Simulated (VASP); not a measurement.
OSZICAR of a VASP run on MoSe2:

**OSZICAR**
```
       N       E                     dE             d eps       ncg     rms          rms(c)
DAV:   1     0.359988531932E+03    0.35999E+03   -0.15970E+04   320   0.949E+02
DAV:   2    -0.169498313196E+02   -0.37694E+03   -0.37300E+03   472   0.215E+02
DAV:   3    -0.616887147894E+02   -0.44739E+02   -0.44549E+02   384   0.867E+01
DAV:   4    -0.630388876709E+02   -0.13502E+01   -0.13467E+01   456   0.167E+01
DAV:   5    -0.630787171893E+02   -0.39830E-01   -0.39813E-01   456   0.269E+00    0.329E+01
DAV:   6    -0.609964874228E+02    0.20822E+01   -0.25066E+01   480   0.185E+01    0.104E+01
DAV:   7    -0.605603711184E+02    0.43612E+00   -0.18149E+01   424   0.169E+01    0.979E+00
DAV:   8    -0.599033166843E+02    0.65705E+00   -0.30001E+00   480   0.687E+00    0.192E+00
DAV:   9    -0.598982284464E+02    0.50882E-02   -0.23871E-01   472   0.215E+00    0.705E-01
DAV:  10    -0.598925898756E+02    0.56386E-02   -0.29860E-02   456   0.749E-01    0.237E-01
DAV:  11    -0.598900809319E+02    0.25089E-02   -0.38380E-03   376   0.269E-01    0.141E-01
DAV:  12    -0.598900099025E+02    0.71029E-04   -0.57755E-04   480   0.745E-02    0.503E-02
DAV:  13    -0.598899591007E+02    0.50802E-04   -0.14359E-03   376   0.121E-01    0.401E-02
DAV:  14    -0.598902605299E+02   -0.30143E-03   -0.29193E-04   496   0.689E-02    0.447E-02
DAV:  15    -0.598903926657E+02   -0.13214E-03   -0.32533E-05   320   0.247E-02    0.428E-02
DAV:  16    -0.598905147058E+02   -0.12204E-03   -0.11334E-04   440   0.364E-02    0.126E-02
DAV:  17    -0.598905704984E+02   -0.55793E-04   -0.15129E-05   312   0.150E-02    0.639E-03
DAV:  18    -0.598907117337E+02   -0.14124E-03   -0.12824E-05   312   0.111E-02    0.288E-03
DAV:  19    -0.598907622022E+02   -0.50468E-04   -0.35233E-06   288   0.727E-03    0.154E-03
DAV:  20    -0.598907984659E+02   -0.36264E-04   -0.36320E-06   296   0.466E-03    0.461E-04
DAV:  21    -0.598908070065E+02   -0.85406E-05   -0.87320E-07   280   0.245E-03
   1 F= -.63013024E+02 E0= -.63013024E+02  d E =-.630130E+02
       N       E                     dE             d eps       ncg     rms          rms(c)
DAV:   1    -0.598938141476E+02   -0.30157E-02   -0.69472E-02   368   0.112E+00    0.180E-01
DAV:   2    -0.598940982057E+02   -0.28406E-03   -0.38706E-03   384   0.263E-01    0.126E-01
DAV:   3    -0.598940911623E+02    0.70434E-05   -0.80211E-05   416   0.439E-02    0.785E-02
DAV:   4    -0.598940884271E+02    0.27352E-05   -0.46938E-05   368   0.264E-02
   2 F= -.63013827E+02 E0= -.63013827E+02  d E =-.802791E-03
```

Task: Which electronic solver shows in the log?

Result: It is blocked Davidson (ALGO = Normal, or the opening steps of other solvers). The INCAR had ALGO = Normal.

Task: Can the final energy be trusted as converged?

Result: The calculation finished and met its thresholds. It stopped with EDIFF = 1E-5, NELM = 100, NSW = 70 and EDIFFG = -0.03 after 2 ionic steps (PBE GGA with D3 dispersion (Becke-Johnson damping), plane waves, VASP's PBE PAW potentials (set 64)).

The cell is a thin slab with vacuum, built from MoSe2 (2H layered).
